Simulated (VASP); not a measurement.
**CaTlCl3 (strained cubic perovskite): one PBE single-point calculation in two programs**

```xyz
5
Lattice="5.3351 0.0000 0.0000 0.0000 5.3351 0.0000 0.0000 0.0000 5.0683" Properties=species:S:1:pos:R:3 pbc="T T T"
Tl    0.0000    0.0000    0.0000
Ca    2.6675    2.6675    2.5342
Cl    2.6675    2.6675    0.0000
Cl    2.6675    0.0000    2.5342
Cl    0.0000    2.6675    2.5342
```

Each program uses its own PAW datasets. VASP's cell holds 44 valence electrons and the unnamed code's 44. The unnamed code's stress includes a Pulay correction; VASP's doesn't.

Cutoffs: 520 eV in VASP, 420 eV in the unnamed code. k meshes: 6×6×6 and 6×6×6.

```json
{"": "gap between bands v and c", "VASP": "3.91 eV", "unnamed code": "3.91 eV"}
{"": "least direct gap", "VASP": "4.16 eV", "unnamed code": "4.15 eV"}
{"": "pressure", "VASP": "2.8 GPa", "unnamed code": "2.8 GPa"}
```

Band v is the last that the valence electrons fill when counted band by band, and c is the next. Levels in eV from the top of v, the unnamed code:

| point | v−1 | v | c | c+1 |
| --- | --- | --- | --- | --- |
| Γ | -0.37 | -0.36 | 5.72 | 5.72 |
| X | -0.38 | -0.35 | 4.06 | 5.40 |
| M | -0.75 | -0.09 | 4.90 | 4.90 |
| R | -0.02 | -0.02 | 5.79 | 5.84 |

VASP:

| point | v−1 | v | c | c+1 |
| --- | --- | --- | --- | --- |
| Γ | -0.37 | -0.35 | 5.74 | 5.74 |
| X | -0.38 | -0.35 | 4.07 | 5.41 |
| M | -0.75 | -0.09 | 4.90 | 4.90 |
| R | -0.02 | -0.02 | 5.79 | 5.84 |

Run time: the PBE single point behind this (5 atoms in its input) took 3.1 min (wall time) on one MPI rank of Intel Xeon Platinum 8488C. The command was `mpirun -np 1 vasp_std`. The host was shared with other jobs.
